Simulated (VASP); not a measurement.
Output of a VASP run:

File OSZICAR:
```
       N       E                     dE             d eps       ncg     rms          rms(c)
DAV:   1     0.201544416964E+03    0.20154E+03   -0.12554E+04  1199   0.166E+03
DAV:   2     0.901950760026E+01   -0.19252E+03   -0.19000E+03  1373   0.390E+02
DAV:   3    -0.121748226753E+02   -0.21194E+02   -0.21088E+02  1517   0.124E+02
DAV:   4    -0.128384492894E+02   -0.66363E+00   -0.66315E+00  1586   0.236E+01
DAV:   5    -0.128598733651E+02   -0.21424E-01   -0.21423E-01  1855   0.400E+00    0.856E+00
DAV:   6    -0.123597117080E+02    0.50016E+00   -0.12744E+00  1835   0.124E+01    0.638E+00
DAV:   7    -0.123485369550E+02    0.11175E-01   -0.32288E-01  1565   0.399E+00    0.205E+00
DAV:   8    -0.123494735003E+02   -0.93655E-03   -0.34450E-02  1676   0.199E+00    0.598E-01
DAV:   9    -0.123504270360E+02   -0.95354E-03   -0.34621E-03  1507   0.499E-01    0.167E-01
DAV:  10    -0.123504589876E+02   -0.31952E-04   -0.40637E-04  1812   0.176E-01    0.922E-02
DAV:  11    -0.123505943881E+02   -0.13540E-03   -0.23858E-04  1500   0.104E-01    0.324E-02
DAV:  12    -0.123505925048E+02    0.18833E-05   -0.63483E-06  1720   0.205E-02    0.244E-02
DAV:  13    -0.123505972151E+02   -0.47103E-05   -0.12063E-05  1450   0.260E-02    0.644E-03
DAV:  14    -0.123505971859E+02    0.29216E-07   -0.30099E-07  1684   0.410E-03
   1 F= -.12350597E+02 E0= -.12350597E+02  d E =0.000000E+00
```

OUTCAR:
```
------------------------ aborting loop because EDIFF is reached ----------------------------------------
  FORCE on cell =-STRESS in cart. coord.  units (eV):
  Direction    XX          YY          ZZ          XY          YZ          ZX
  --------------------------------------------------------------------------------------
  Total       -0.0269271     -0.0269271      0.0474866      0.0000000      0.0000000      0.0000000
  in kB       -0.4870120     -0.4870121      0.8588573      0.0000000      0.0000000      0.0000000
  external PRESSURE =      -0.0383889 kB  Pullay stress =       0.0000000 kB
  volume of cell :       88.59
      direct lattice vectors                 reciprocal lattice vectors
     1.868869912 -3.236977933  0.000000000     0.267541361 -0.154465063  0.000000000
     1.868869912  3.236977933  0.000000000     0.267541361  0.154465063  0.000000000
     0.000000000  0.000000000  7.321703609     0.000000000  0.000000000  0.136580235
  FREE ENERGIE OF THE ION-ELECTRON SYSTEM (eV)
  ---------------------------------------------------
  free  energy   TOTEN  =       -12.3505971859 eV

  energy  without entropy=      -12.3505971859  energy(sigma->0) =      -12.35059719

 total charge

# of ion       s       p       d       tot
------------------------------------------
    1        1.020   0.977  10.117  12.114
    2        1.366   2.333   0.000   3.699
    3        1.366   2.333   0.000   3.699
--------------------------------------------------
tot          3.752   5.644  10.117  19.513

 Electric field gradients after diagonalization (V/A^2)
 (convention: |V_zz| > |V_xx| > |V_yy|)
----------------------------------------------------------------------
 ion       V_xx      V_yy      V_zz     asymmetry (V_yy - V_xx)/ V_zz
----------------------------------------------------------------------
   1      -5.356    -5.352    10.708       0.000
   2      26.586    26.586   -53.172       0.000
   3      26.586    26.586   -53.172       0.000
```
(Selected blocks of OUTCAR.)

POSCAR:
```
SnS2
1
    1.8688699120    -3.2369779328    -0.0000000000
    1.8688699120     3.2369779328     0.0000000000
    0.0000000000     0.0000000000     7.3217036087
Sn S
1 2
Direct
  0.0000000000   0.0000000000   1.0000000000
  0.3333330000   0.6666670000   0.2020652493
  0.6666670000   0.3333330000   0.7979347507
```

Write an INCAR and KPOINTS that could have produced this output.

Several could match; the one computed here: the input of the run itself, RPBE GGA, plane waves, VASP's PBE PAW potentials (set 64).

### KPOINTS
```
Automatic mesh
0
G
  8 8 4
```

### INCAR
```
! general
SYSTEM  = SnS2
PREC    = Accurate
ENCUT   = 520   ! plane-wave cut-off (eV)
LREAL   = F   ! projection in real space or not
LASPH   = T

! electronic loop
EDIFF   = 1E-7   ! SCF stop (eV)
NELM    = 100   ! most electronic steps
ALGO    = Normal
LMAXMIX = 4   ! l cut-off of mixed one-centre charges

! smearing
ISMEAR  = -5   ! tetrahedra, Bloechl

! functional
GGA     = RP

! ions
ISIF    = 2   ! forces and stress, cell fixed

! output
LWAVE   = F
LCHARG  = T
LORBIT  = 11   ! lm-projected
NEDOS   = 601   ! DOS grid

! other
LEFG    = T
```

POTCAR, in this order: Sn_d S (PBE.64 set). Program: vasp_std.

Without a dispersion term in the relaxation, distances and binding between the weakly bound layers, chains or molecules are unreliable, and so is what depends on them.

The compound is SnS2 in the 1T layered structure. It was relaxed first, which changed the volume by +30 %.
